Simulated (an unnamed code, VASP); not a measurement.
## Cross-check of Al108P107C (C_P) between VASP and the unnamed code

One calculation is typed for both programs; each brings its own data sets. How far apart do they land? The cell is taken from a series of runs on this material, whose earlier steps may have relaxed, scaled, displaced or heated it; both programs get it as it stands.

Calculated with the unnamed code; plane waves, with VASP 6.6.1 beside it; LDA.

### 1. The structure

The cell holds 216 atoms: 108 Al, 107 P and 1 C. Cell: a = 16.301 Å, b = 16.301 Å, c = 16.301 Å, α = 90.0°, β = 90.0°, γ = 90.0°. It derives from AlP (AlP (F-43m)). Nearest the centre at fractional (0.417, 0.417, 0.583): C216 at 0.00 Å, Al54 at 1.98 Å, Al55 at 1.98 Å, Al57 at 1.98 Å, Al60 at 1.98 Å, P127 at 3.75 Å, P128 at 3.75 Å, P161 at 3.75 Å. The cell carries charge −1.

### 2. VASP: single point, LDA

With cell and atoms fixed, the geometry can't cause a difference; cores, projectors, grids and the points listed under the comparison can.

Lines of VASP's logs that name or quote its potential files are left out.

File INCAR:

```
SYSTEM = Al108P107C
PREC = Accurate
ENCUT = 520
EDIFF = 1E-06
NELM = 120
ISMEAR = -1
SIGMA = 0.01
LREAL = Auto
ALGO = Normal
GGA = PW92
NELECT = 864
NBANDS = 583
LORBIT = 11
LWAVE = .FALSE.
LCHARG = .FALSE.
ISIF = 2
LASPH = .TRUE.
GGA_COMPAT = .FALSE.
EFERMI = MIDGAP
```

File POSCAR:

```
Al108P107C
1.0
   16.3012475109      0.0000000000      0.0000000000
    0.0000000000      0.0000000000    -16.3012475109
    0.0000000000     16.3012475109      0.0000000000
Al P C
108 107 1
Direct
    0.0002313239      0.0000666478      0.9999899653
    0.0001648602      0.1668943779      0.1668360864
[... 9 atom lines left out ...]
    0.1695580874      0.1693871483      0.6660268540
[... 6 atom lines left out ...]
    0.1687538128      0.3332400675      0.5001098534
    0.1695348111      0.4991998375      0.3362003835
[... 2 atom lines left out ...]
    0.1695530198      0.3340248345      0.8306769070
    0.1687781557      0.4999463325      0.6668026379
[... 6 atom lines left out ...]
    0.1695473840      0.6638351547      0.5008902226
[... 10 atom lines left out ...]
    0.3334179313      0.1686124698      0.5001207717
[... 1 atom line left out ...]
    0.4993500201      0.1693802308      0.3362263309
[... 3 atom lines left out ...]
    0.5001177491      0.1685959591      0.6667946376
[... 4 atom lines left out ...]
    0.3334329149      0.3332690755      0.3354361505
    0.3465241248      0.4868498130      0.5132008357
    0.4870077173      0.3463818707      0.5132038262
    0.5001162314      0.4999496065      0.3354242966
    0.3465385032      0.3463720390      0.6536897073
    0.3334391812      0.4999370374      0.8314361367
    0.5001241697      0.3332523689      0.8314657772
    0.4870155935      0.4868660688      0.6536759646
[... 4 atom lines left out ...]
    0.3342065546      0.6638682091      0.3362134165
[... 1 atom line left out ...]
    0.5001305250      0.6646263965      0.5000947529
[... 1 atom line left out ...]
    0.3334356188      0.6646394588      0.6667927109
[... 1 atom line left out ...]
    0.4993524689      0.6638505983      0.8306934061
[... 6 atom lines left out ...]
    0.6640096806      0.1693947538      0.5009030173
[... 10 atom lines left out ...]
    0.6640223379      0.3340488093      0.3362007309
    0.6647935699      0.4999592155      0.5001004626
[... 2 atom lines left out ...]
    0.6647785116      0.3332649197      0.6667774570
[... 11 atom lines left out ...]
    0.6640144781      0.6638713643      0.6660192121
[... 10 atom lines left out ...]
    0.2541254008      0.2539681087      0.5846983239
[... 8 atom lines left out ...]
    0.0843723371      0.4166145172      0.5834508374
[... 1 atom line left out ...]
    0.2541043301      0.4178492031      0.4207846614
    0.2541324865      0.5792676970      0.5822165560
[... 2 atom lines left out ...]
    0.2541217368      0.4153544699      0.7461055122
[... 17 atom lines left out ...]
    0.4167739450      0.0842047792      0.5834408500
    0.4180072352      0.2539597883      0.4207967567
[... 1 atom line left out ...]
    0.5794016009      0.2539703595      0.5822060876
[... 1 atom line left out ...]
    0.4155442390      0.2539525177      0.7461034718
[... 2 atom lines left out ...]
    0.4167843868      0.4166005552      0.2510221013
[... 3 atom lines left out ...]
    0.4155401534      0.5792635728      0.4207850567
    0.5794275727      0.4153749493      0.4207890140
    0.5794468271      0.5792689620      0.5846767991
    0.4167844297      0.4166167672      0.9158574528
    0.4180321431      0.5792766887      0.7460951552
    0.5794209865      0.4178445906      0.7460853334
[... 5 atom lines left out ...]
    0.4167905710      0.7490221387      0.5834420041
[... 23 atom lines left out ...]
    0.7491943716      0.4166122706      0.5834451601
[... 19 atom lines left out ...]
    0.4167651476      0.4166177622      0.5834439814
```

File KPOINTS:

```
Automatic mesh
0
Gamma
1 1 1
0 0 0
```

Potentials, in the order of the species: Al, P and C (LDA family, release 64).

Started as:

```bash
export OMP_NUM_THREADS=3
mpirun -np 1 vasp_gam
```

Numbers of over 12 decimals in the logs are rounded to 6 here.

What it wrote:

```text
[banner, memory and clock lines left out]
running    1 mpi-ranks, on    1 nodes
[...]
Offloading initialized ...    1 GPUs detected
[...]
|                                                                             |
|               ----> ADVICE to this user running VASP <----                  |
|                                                                             |
|     You enforced a specific xc type in the INCAR file but a different       |
|     [... a line on the potential file left out ...]
|     I HOPE YOU KNOW WHAT YOU ARE DOING!                                     |
|                                                                             |

 LDA part: xc-table for (Slater(with rela. corr.)+PW92), standard interpolation
 POSCAR, INCAR and KPOINTS ok, starting setup
[...]
entering main loop
       N       E                     dE             d eps       ncg     rms          rms(c)
DAV:   1     0.464033163051E+04    0.46403E+04   -0.37752E+05  1166   0.131E+03
DAV:   2    -0.661456203017E+03   -0.53018E+04   -0.49622E+04  1477   0.219E+02
DAV:   3    -0.125983196859E+04   -0.59838E+03   -0.59139E+03  1428   0.692E+01
DAV:   4    -0.127873976803E+04   -0.18908E+02   -0.18818E+02  1412   0.144E+01
DAV:   5    -0.127923816957E+04   -0.49840E+00   -0.49765E+00  1428   0.252E+00BRMIX: very serious problems
 the old and the new charge density differ
 old charge density:   863.00000 new  864.00001
    0.493E+01
DAV:   6    -0.123474633641E+04    0.44492E+02   -0.80556E+01  1332   0.725E+00    0.314E+01
DAV:   7    -0.122938847004E+04    0.53579E+01   -0.52393E+01  1356   0.538E+00    0.130E+01
DAV:   8    -0.122852900574E+04    0.85946E+00   -0.14672E+01  1428   0.278E+00    0.408E+00
DAV:   9    -0.122796302769E+04    0.56598E+00   -0.29511E+00  1420   0.133E+00    0.212E+00
[...]
DAV:  17    -0.122800775892E+04    0.56034E-04   -0.31461E-04  1420   0.110E-02    0.153E-02
DAV:  18    -0.122800776320E+04   -0.42821E-05   -0.56618E-05  1276   0.487E-03    0.164E-02
DAV:  19    -0.122800776233E+04    0.86541E-06   -0.15097E-06   980   0.111E-03
   1 F= -.12280078E+04 E0= -.12280078E+04  d E =0.000000E+00
```

OUTCAR, selected parts (step 2):

```text
  FREE ENERGIE OF THE ION-ELECTRON SYSTEM (eV)
  ---------------------------------------------------
  free  energy   TOTEN  =     -1228.0077623327 eV

  energy  without entropy=    -1228.0077623327  energy(sigma->0) =    -1228.00776233
```

The run ends at a pressure of -0.05 GPa, with forces up to 0.019 eV/Å.

### 3. The unnamed code: single point, LDA

The unnamed code runs on its default PAW (the set named soft_2) files.

The same cell, functional (in two slightly different forms), mesh and smearing now go to the unnamed code.

File input.yaml:

```yaml
crystal:
  checkpoint: "../qm1.relax_smeared.run"
  host: checkpoint
total_charge: -1
basis:
  ecutwfc: 420
  xc_grid: 2
hamiltonian:
  xc: lda
kpoints:
  mp_grid: { grid: [1, 1, 1] }
scf:
  occupations: { method: fermi_dirac, width: 0.01 }
  max_iter: 60
output:
  forces: true
  eigenvalues: true
  charged_corrections:
    epsilon: 8.28
    static_epsilon: 10.4
    defect_position: [0.416667, 0.416667, 0.583333]
  eigenstates: { localisation: true }
  populations: true
  band_densities: [{ bands: [v1, v1] }, { bands: [c1, c1] }]
  write_density: true
  write_potential: true
  volumetric_format: npy
  elf: true
checkpoint:
  write: "../qm1.point.run"
  compress: false
  write_wavefunctions: false
  write_every: 100000
```

Started as:

```bash
dft run input.yaml --threads 8 --pin off --max-ram 14131MiB --backend cpu --events-out ev --progress --plain --runs-dir out
```

What it wrote:

```text
crystal.checkpoint: the structure is that of <dir>, a `relax` run, at its step 6: its result, under lda at a charge of -1 e; 216 atoms read, 0 with a starting moment; no density is read with it (checkpoint.read); crystal.structure_sha256 for this input is
Engine: dft, aarch64-unknown-linux-gnu
Pseudopotentials: kind: paw
Pseudopotential: Al, paw, valence charge 3, recommended cutoff 420 eV (normal), Al.paw
Pseudopotential: P, paw, valence charge 5, recommended cutoff 420 eV (normal), P.paw
Pseudopotential: C, paw, valence charge 4, recommended cutoff 420 eV (normal), C.paw
Functional definition: SPW92
  exchange = slater_x
  correlation = pw_c
Crystal: 216 atoms, lattice volume = 4331.741 Å³
Basis set: ecut = 420 eV, 84823 PW (Γ), exchange–correlation on 240×240×240 points (8 copies of the dense FFT grid, shifted against one another)
Bands: 648, of which v1, the nominal top of the filled ones, is band 432 counted from 1 (431 counted from 0)
Symmetry: 1 space group operations
Space group: P1 (ITA 1), of the structure as read, at distance tolerance 1.6e-4 Å
k-points: 1
Non-local potential: Al, projectors of the file, l = 0: 2, l = 1: 2, l = 2: 1
Non-local potential: P, projectors of the file, l = 0: 2, l = 1: 2, l = 2: 2
Non-local potential: C, projectors of the file, l = 0: 2, l = 1: 2, l = 2: 1
PAW form: soft (Blöchl's): semilocal exchange-correlation on the pseudo side does not see the compensation charge
PAW frozen core: Al, regenerated for the run's functional, and the local potential with it (the file was generated under x = pbe(κ = 0.804, μ = 0.219515), c = pbe(β = 0.066725))
PAW frozen core: P, regenerated for the run's functional, and the local potential with it (the file was generated under x = pbe(κ = 0.804, μ = 0.219515), c = pbe(β = 0.066725))
PAW frozen core: C, regenerated for the run's functional, and the local potential with it (the file was generated under x = pbe(κ = 0.804, μ = 0.219515), c = pbe(β = 0.066725))
PAW one-centre angular grid: Al, 110 points (default); XC on 64 Gauss nodes
PAW one-centre angular grid: P, 110 points (default); XC on 64 Gauss nodes
PAW one-centre angular grid: C, 110 points (default); XC on 64 Gauss nodes
Initial density: superposition of atomic densities (neutral atoms scaled as one to the charged cell's electrons: chi_scale 0, normalization atom), corrected by the library's trained network
Initial wavefunctions: pseudopotential atomic-orbital guess
Functional: x = slater, c = lda
SCF iter   1: F=—  HF=-133433.092941 eV  |F-HF|=—  |Δ(HF+E_count)|=         —  Δρ=4.28e-3  dr2=8.20e-1  ethr=1.77e-3  ⟨swp⟩=8.0  Hψ=3515  notcnv=0  defer=82
preconditioner: auto → Resta (q_TF=auto, 2.085 Å⁻¹)  ε∞=4.9  [insulator: Δε(μ)=1.357 eV  Ē_g=8.416 eV  σ=0.010 eV  W_gap=1.00  n_scr=690 (ndim 8)  ℏωp=16.6 eV  f_vac=0.000  D(μ)=0.00/eV (n_scr^D=0)  ε∞_Penn≈4.9]
SCF iter   2: F=—  HF=-133432.904743 eV  |F-HF|=—  |Δ(HF+E_count)|=   1.88e-1  Δρ=2.33e-3  dr2=2.11e-1  ethr=9.50e-5  ⟨swp⟩=2.0  Hψ=996  notcnv=0  defer=207
SCF iter   3: F=—  HF=-133432.852616 eV  |F-HF|=—  |Δ(HF+E_count)|=   5.21e-2  Δρ=3.42e-4  dr2=5.48e-3  ethr=2.45e-5  ⟨swp⟩=3.0  Hψ=879  notcnv=0  defer=207
SCF iter   4: F=—  HF=-133432.852582 eV  |F-HF|=—  |Δ(HF+E_count)|=   3.35e-5  Δρ=1.64e-4  dr2=1.85e-3  ethr=6.34e-7  ⟨swp⟩=3.0  Hψ=875  notcnv=0  defer=207
SCF iter   5: F=—  HF=-133432.852246 eV  |F-HF|=—  |Δ(HF+E_count)|=   3.37e-4  Δρ=4.12e-5  dr2=8.84e-5  ethr=2.14e-7  ⟨swp⟩=2.0  Hψ=867  notcnv=0  defer=207
SCF iter   6: F=—  HF=-133432.852507 eV  |F-HF|=—  |Δ(HF+E_count)|=   2.61e-4  Δρ=9.12e-6  dr2=8.55e-6  ethr=1.02e-8  ⟨swp⟩=3.0  Hψ=947  notcnv=0  defer=207
SCF iter   7: F=—  HF=-133432.852507 eV  |F-HF|=—  |Δ(HF+E_count)|=   8.73e-8  Δρ=2.19e-6  dr2=6.19e-7  ethr=9.89e-10  ⟨swp⟩=2.0  Hψ=714  notcnv=0  defer=207
SCF iter   8: F=-133432.852507 eV  HF=-133432.852507 eV  |F-HF|=2.37e-8  |Δ(HF+E_count)|=   2.99e-8  Δρ=6.09e-7  dr2=3.35e-8  ethr=1.16e-11  ⟨swp⟩=19.0  Hψ=5722  notcnv=0
SCF 1 converged in 8 iterations: F = -133432.852507 eV  dr2 = 3.35e-8
  greatest PAW one-centre occupation: 0.777 electrons in one spin orbital (limit 2), on the P atom at site 15 (counted from 0), in its partial waves of l = 0
SCF converged after 8 iterations
Free energy (F): -133432.852507 eV
Harris-Foulkes:  -133432.852507 eV  (|F-HF|=2.37e-8)
Internal energy: -133432.852507 eV  (E = F + TS)
E sigma→0 (E₀):  -133432.852507 eV
Fermi energy:    5.698918 eV
--- Per-component energies (eV) ---
  E_band       = 435.534197
  E_kinetic    = 10229.463046
  E_local      = -9056.488143  (includes V_loc(G=0)·N_el)
  E_nonlocal   = 5037.278501
  E_hartree    = 2684.804102
  E_xc         = -10890.004364
  E_vxc        = -9796.748383  (∫ρ·V_xc dr)
  E_paw        = -105779.051733  (= ΣΔE_a)
  E_vpaw       = -1347.587017  (= ΣTr[D̂ρ^β])
[...]
--- Löwdin populations: 216 sites ---
  site symbol       q [e]
     0     Al      2.6258
     1     Al      2.6258
     2     Al      2.6258
     3     Al      2.6254
     4      P      5.3225
     5      P      5.3224
     6      P      5.3224
     7      P      5.3231
     8     Al      2.6259
     9     Al      2.6267
    10     Al      2.6266
    11     Al      2.6257
    12      P      5.3214
    13      P      5.3231
    14      P      5.3231
    15      P      5.3232
    16     Al      2.6262
    17     Al      2.6254
    18     Al      2.6254
    19     Al      2.6253
    20      P      5.3223
    21      P      5.3223
    22      P      5.3223
    23      P      5.3223
[...]
208     Al      2.6254
   209     Al      2.6254
   210     Al      2.6254
   211     Al      2.6262
   212      P      5.3223
   213      P      5.3224
   214      P      5.3224
   215      P      5.3225
  spilling = 0.007298 (of n_electrons = 864.000000)
--- Band densities, each state counted as filled ---
  window                                       electrons  max residual (eV)  cut levels
  bands: [v1, v1]                               2.000000             3.4e-9           1
  bands: [c1, c1]                               2.000000             3.7e-5           1
```

The job ended after 83 s (8 threads of Arm Neoverse V2, shared host; peak memory 6.2 GiB).

### 4. Differences

Known differences besides the potentials themselves: the two LDA forms differ slightly; the cutoff is 420 eV in the unnamed code and 520 eV in VASP (PREC = Accurate, projectors in real space); VASP's log shows a relativistic correction to its local exchange, the unnamed code's none. Total energies have different zeros and are not compared.

Both answers:

```
              quantity  unnamed  VASP  difference
gap on the k mesh (eV)   1.393  1.390      +0.003
```

The largest component of a force difference here is 12 meV/Å. A gap on the mesh is an upper bound, since the band edges may lie between its points. The cell carries a charge of -1 e against a uniform background, so its pressure also hangs on how the neutralising background is counted, and in a defect's cell a gap may be the spacing between its levels.

### 5. Outcome

```
difference in gap on the k mesh (single point, LDA) : 0.0029 eV
```

In words: The difference in gap on the k mesh is 0.0029 eV (single point, LDA), within the 0.08 eV picked in this series as the mark of a large difference. Such differences can come from data sets, numerical settings and the points named under the comparisons, not from the functional's error against experiment.

[Lines on the potential files, build, host, timing and source positions are cut from VASP's logs without a mark.]

[Logs are printed without paths, hosts, clocks, repeated set-up lines and the standing remarks that a program may print on its own settings, such as how far it seeks lower states.]

[Hosts, paths, dates, database ids (printed as entryN), source tags and the programs' standing remarks are cut or masked in the printed files.]

[VASP runs that did not converge can be left out without a line of their own.]
